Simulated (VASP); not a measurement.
The cell holds one RbBr (rock salt) (100) slab, with vacuum along c, ions free to move until forces fall under 0.03 eV/Å, no reconstruction beyond this cell, dipole correction on. Ionisation potential and electron affinity count from the cell's own band edges, surface states included.

Given:

```
RbBr
1.0
    4.96676     0.00000     0.00000
    0.00000     4.96676     0.00000
    0.00000     0.00000    29.33999
Br Rb
4 4
Cartesian
  4.96676   2.48338   9.38968
  4.96676   2.48338  16.43806
  2.48338   0.00000  12.90193
  2.48338   0.00000  19.95031
  2.48338   0.00000   9.43130
  4.96676   2.48338  12.90709
  2.48338   0.00000  16.43291
  4.96676   2.48338  19.90869
```

The numbers are results of PBE GGA, VASP's PBE PAW potentials (set 64) (plane waves; VASP 6.6.1), not measurements. Settings: 400 eV cut-off, 4×4×1 Γ-centred mesh, Gaussian smearing of 0.050 eV, potentials Br Rb_sv.

Slab and bulk use different k-meshes, so the surface energy is good to a few per cent at best.

**Question.** Predict its surface energy, ionisation potential, electron affinity, band gap (on the k-mesh).

**Answer.** 
* **surface energy**: 0.09 J/m²
* **ionisation potential**: 5.80 eV
* **electron affinity**: 1.65 eV
* **band gap (on the k-mesh)**: 4.16 eV

The cell is a thin slab with vacuum, built from RbBr (rock salt): (100) face.
